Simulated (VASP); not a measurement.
All values below come from HSE06 screened hybrid, VASP's PBE PAW potentials (set 64) (plane waves; VASP).

Input for VASP

**INCAR**
```
# general
SYSTEM   = Ga31As32Si
PREC     = Normal
ENCUT    = 400
LREAL    = Auto
LASPH    = T
ISYM     = 0
NELECT   = 259.0

# electronic loop
EDIFF    = 1E-5
NELM     = 50
NELMIN   = 4
ALGO     = Normal
LMAXMIX  = 4

# smearing
ISMEAR   = 0
SIGMA    = 0.05

# functional
GGA      = PE
LHFCALC  = T
AEXX     = 0.25
HFSCREEN = 0.2
PRECFOCK = Fast

# spin
ISPIN    = 2
MAGMOM   = 64*0.0156
NUPDOWN  = 1

# ions
ISIF     = 0

# output
LWAVE    = F
LCHARG   = F
LORBIT   = 10
```

### KPOINTS
```
kpoints
0
gamma
 1 1 1
0 0 0
```

POSCAR:
```
Ga31As32Si
23.0444210
  0.4999999966   0.0000000000   0.0000000000
  0.0000000000   0.4999999966   0.0000000000
  0.0000000000   0.0000000000   0.4999999966
Ga As Si
31 32 1
Direct
  0.5000307538   0.0002602830   0.0003717978
  0.7506275115   0.2492235707   0.0013309189
  0.7506328370   0.0010107258   0.2495123523
  0.0000249942   0.0000318740   0.9999455780
  0.2495882225   0.2494996056   0.9993089638
  0.4999643213   0.4999914654   0.0002178906
  0.7505928933   0.7506210371   0.9989570266
  0.2495737868   0.9994248526   0.2495211166
  0.4977413636   0.2507932444   0.2508130749
  0.7495477641   0.5026849266   0.2504628303
  0.4999974109   0.0000547063   0.4999360701
  0.7496801589   0.2503991400   0.5026814516
  0.7506155941   0.9990167818   0.7505623179
  0.9998713641   0.4999626352   0.0003745317
  0.2493525140   0.7507371009   0.0011992790
  0.9991386892   0.2495029616   0.2494617501
  0.2505347440   0.4976694800   0.2505029930
  0.5025697384   0.7496968119   0.2504075991
  0.9997871070   0.0000020404   0.4999989332
  0.2502978830   0.2504085532   0.4975229216
  0.7493887352   0.7494091804   0.4977962751
  0.2493777592   0.0010565738   0.7505871768
  0.5025596843   0.2501895437   0.7499148578
  0.7499343685   0.4972939619   0.7500550285
  0.0009958202   0.7507835316   0.2495087704
  0.0001052383   0.5000302228   0.4999354327
  0.2502461214   0.7498783093   0.5025795212
  0.0011460715   0.2493164794   0.7506594041
  0.2500609419   0.5026616943   0.7500136942
  0.4973730633   0.7499187197   0.7500820768
  0.9989197473   0.7507315030   0.7504759661
  0.6246546064   0.1261540223   0.1264561279
  0.8738412231   0.3752927781   0.1263110791
  0.8739494157   0.1261407451   0.3752982367
  0.1250117906   0.1250671090   0.1250032233
  0.3746734745   0.3746350485   0.1246436796
  0.6254017677   0.6254927673   0.1243931066
  0.8749767648   0.8750316040   0.1249855548
  0.3746950034   0.1245906022   0.3746608437
  0.6218478885   0.3784994832   0.3786628608
  0.8755993549   0.6255215235   0.3746830469
  0.6253945139   0.1243526662   0.6254473631
  0.8757671765   0.3745368160   0.6254871587
  0.8749830774   0.1249841041   0.8750143923
  0.1260372619   0.6247652456   0.1262544094
  0.3753051264   0.8740717898   0.1262274735
  0.1245198487   0.3746582542   0.3745443288
  0.3782544985   0.6219418889   0.3784083302
  0.6254483122   0.8755917130   0.3746925476
  0.1259924851   0.1259170848   0.6246405653
  0.3778944612   0.3779784002   0.6223029029
  0.6218436722   0.6218223847   0.6225674144
  0.8738209600   0.8739507588   0.6246931847
  0.3752289248   0.1259751892   0.8741639841
  0.6254870286   0.3744035478   0.8759064164
  0.8740692120   0.6247688474   0.8740745629
  0.1260311124   0.8741833937   0.3752633436
  0.1243122937   0.6255255317   0.6254373342
  0.3746341931   0.8756908895   0.6254303327
  0.1259515003   0.3752246215   0.8742991116
  0.3744790265   0.6255209081   0.8758622280
  0.6247488730   0.8741913438   0.8741819708
  0.1249718274   0.8750232129   0.8749582180
  0.4997431216   0.5001412085   0.5006370666
```

POTCAR, in this order: Ga As Si (PBE.64 set). Program: vasp_gam. Read from the step before: WAVECAR.

Output

File OSZICAR:
```
       N       E                     dE             d eps       ncg     rms          rms(c)
DAV:   1    -0.307840731914E+03   -0.30784E+03   -0.21828E+01   648   0.125E+01    0.136E+01
DAV:   2    -0.307965528766E+03   -0.12480E+00   -0.51204E-01   702   0.111E+00    0.905E+00
DAV:   3    -0.307914206697E+03    0.51322E-01   -0.30730E-02   747   0.308E-01    0.530E+00
DAV:   4    -0.307895044297E+03    0.19162E-01   -0.13694E-02   756   0.193E-01    0.301E+00
DAV:   5    -0.307889018044E+03    0.60263E-02   -0.41458E-03   765   0.103E-01    0.169E+00
DAV:   6    -0.307886951886E+03    0.20662E-02   -0.93495E-04   729   0.550E-02    0.945E-01
DAV:   7    -0.307886239812E+03    0.71207E-03   -0.28309E-04   711   0.328E-02    0.521E-01
DAV:   8    -0.307886014405E+03    0.22541E-03   -0.10414E-04   684   0.204E-02    0.285E-01
DAV:   9    -0.307885951353E+03    0.63052E-04   -0.34753E-05   558   0.122E-02    0.154E-01
DAV:  10    -0.307885938055E+03    0.13298E-04   -0.12348E-05   378   0.769E-03    0.845E-02
DAV:  11    -0.307885938325E+03   -0.27027E-06   -0.49706E-06   396   0.468E-03
   1 F= -.30788594E+03 E0= -.30788593E+03  d E =-.118551E-04  mag=     1.0000
```

File OUTCAR:
```
------------------------ aborting loop because EDIFF is reached ----------------------------------------
  volume of cell :     1529.70
      direct lattice vectors                 reciprocal lattice vectors
    11.522210421  0.000000000  0.000000000     0.086788903  0.000000000  0.000000000
     0.000000000 11.522210421  0.000000000     0.000000000  0.086788903  0.000000000
     0.000000000  0.000000000 11.522210421     0.000000000  0.000000000  0.086788903
  FREE ENERGIE OF THE ION-ELECTRON SYSTEM (eV)
  ---------------------------------------------------
  free  energy   TOTEN  =      -307.8859383253 eV

  energy  without entropy=     -307.8859264702  energy(sigma->0) =     -307.88593240

  exchange ACFDT corr.  =         0.00000000  see jH, gK, PRB 81, 115126

 total charge

# of ion       s       p       d       tot
------------------------------------------
    1        1.148   1.144   0.130   2.423
    2        1.108   1.186   0.137   2.431
    3        1.108   1.186   0.137   2.431
    4        1.134   1.175   0.135   2.444
    5        1.108   1.186   0.137   2.431
    6        1.137   1.168   0.134   2.439
    7        1.108   1.186   0.137   2.431
    8        1.108   1.186   0.137   2.431
    9        1.109   1.177   0.135   2.421
   10        1.109   1.176   0.135   2.420
   11        1.137   1.169   0.134   2.440
   12        1.109   1.176   0.135   2.421
   13        1.108   1.186   0.137   2.432
   14        1.148   1.144   0.130   2.422
   15        1.108   1.185   0.137   2.430
   16        1.108   1.186   0.137   2.431
   17        1.109   1.177   0.135   2.421
   18        1.109   1.176   0.135   2.421
   19        1.148   1.145   0.130   2.423
   20        1.109   1.176   0.135   2.421
   21        1.109   1.176   0.135   2.420
   22        1.108   1.186   0.137   2.431
   23        1.109   1.176   0.135   2.420
   24        1.109   1.176   0.135   2.420
   25        1.108   1.186   0.137   2.431
   26        1.137   1.168   0.134   2.439
   27        1.109   1.176   0.135   2.420
   28        1.108   1.185   0.137   2.430
   29        1.109   1.175   0.135   2.419
   30        1.109   1.176   0.135   2.420
   31        1.108   1.186   0.137   2.431
   32        1.236   1.613   0.026   2.875
   33        1.236   1.613   0.026   2.875
   34        1.236   1.613   0.026   2.875
   35        1.233   1.619   0.026   2.877
   36        1.233   1.622   0.026   2.881
   37        1.233   1.621   0.026   2.881
   38        1.233   1.618   0.026   2.877
   39        1.233   1.622   0.026   2.881
   40        1.240   1.597   0.029   2.866
   41        1.233   1.621   0.026   2.880
   42        1.233   1.621   0.026   2.881
   43        1.233   1.621   0.026   2.880
   44        1.233   1.618   0.026   2.877
   45        1.236   1.613   0.026   2.875
   46        1.236   1.613   0.026   2.875
   47        1.233   1.621   0.026   2.881
   48        1.241   1.597   0.029   2.866
   49        1.233   1.621   0.026   2.880
   50        1.236   1.613   0.026   2.875
   51        1.241   1.596   0.029   2.866
   52        1.241   1.596   0.029   2.866
   53        1.236   1.613   0.026   2.875
   54        1.236   1.613   0.026   2.875
   55        1.233   1.621   0.026   2.880
   56        1.236   1.613   0.026   2.875
   57        1.236   1.613   0.026   2.875
   58        1.233   1.621   0.026   2.880
   59        1.233   1.621   0.026   2.880
   60        1.236   1.613   0.026   2.875
   61        1.233   1.621   0.026   2.880
   62        1.236   1.613   0.026   2.875
   63        1.233   1.618   0.026   2.877
   64        0.820   0.790   0.000   1.610
--------------------------------------------------
tot         74.948  88.913   5.035 168.897

 magnetization (x)

# of ion       s       p       d       tot
------------------------------------------
    1        0.033   0.001  -0.000   0.033
    2        0.000   0.002   0.001   0.003
    3        0.000   0.002   0.001   0.003
    4        0.044   0.002  -0.000   0.045
    5        0.000   0.002   0.001   0.003
    6        0.048   0.002  -0.000   0.050
    7        0.000   0.002   0.001   0.003
    8        0.000   0.002   0.001   0.003
    9       -0.000   0.004   0.001   0.005
   10       -0.000   0.004   0.001   0.005
   11        0.048   0.002  -0.000   0.050
   12       -0.000   0.004   0.001   0.005
   13        0.000   0.002   0.001   0.003
   14        0.033   0.001  -0.000   0.033
   15        0.000   0.002   0.001   0.003
   16        0.000   0.002   0.001   0.003
   17       -0.000   0.004   0.001   0.005
   18       -0.000   0.004   0.001   0.005
   19        0.033   0.001  -0.000   0.033
   20       -0.000   0.004   0.001   0.005
   21       -0.000   0.004   0.001   0.005
...
```
(Selected blocks of OUTCAR.)

**OUTCAR**
```
 val. band max:        3.1975756969   @ k =   0.0000   0.0000   0.0000

 cond. band min:       3.4619701353   @ k =   0.0000   0.0000   0.0000


 Fermi energy:         3.3372479989

 spin component 1

 k-point     1 :       0.0000    0.0000    0.0000
  band No.  band energies     occupation
      1     -11.6805      1.00000
      2     -11.0123      1.00000
      3     -10.7201      1.00000
      4     -10.7179      1.00000
      5     -10.7170      1.00000
      6     -10.6710      1.00000
      7     -10.6706      1.00000
      8     -10.2543      1.00000
      9     -10.1139      1.00000
     10     -10.1137      1.00000
     11     -10.1129      1.00000
     12     -10.0163      1.00000
     13     -10.0144      1.00000
     14     -10.0130      1.00000
     15     -10.0094      1.00000
     16     -10.0088      1.00000
     17     -10.0072      1.00000
     18      -9.9743      1.00000
     19      -9.9739      1.00000
     20      -9.9066      1.00000
     21      -9.9057      1.00000
     22      -9.9049      1.00000
     23      -9.8879      1.00000
     24      -9.2618      1.00000
     25      -9.2614      1.00000
     26      -9.2606      1.00000
     27      -9.1258      1.00000
     28      -9.1246      1.00000
     29      -9.1239      1.00000
     30      -9.1216      1.00000
     31      -9.1206      1.00000
     32      -9.1192      1.00000
     33      -6.0452      1.00000
     34      -5.2059      1.00000
     35      -5.2057      1.00000
     36      -5.1087      1.00000
     37      -5.0013      1.00000
     38      -5.0008      1.00000
     39      -4.9994      1.00000
     40      -4.9945      1.00000
     41      -4.9939      1.00000
     42      -4.9934      1.00000
     43      -4.9727      1.00000
     44      -4.9704      1.00000
     45      -4.9701      1.00000
     46      -4.2507      1.00000
     47      -4.0699      1.00000
     48      -4.0697      1.00000
     49      -4.0687      1.00000
...
```

The cell is charged, with a uniform compensating background. The supercell is sampled at Γ alone, which is coarse: total energies, pressure and levels can be off, energies of defects by several tenths of an eV.

The cell is a supercell with a defect, built from GaAs (zinc blende): Si_Ga, charge -2. Si stays on the Ga site, and the electrons beyond the full valence bands fill spread-out states of the host's conduction band, not a deep level of the defect. So "val. band max" in the output is the highest filled level, not the valence band edge, and its distance to "cond. band min" isn't the band gap of GaAs. The cell's shape comes from a PBE relaxation.
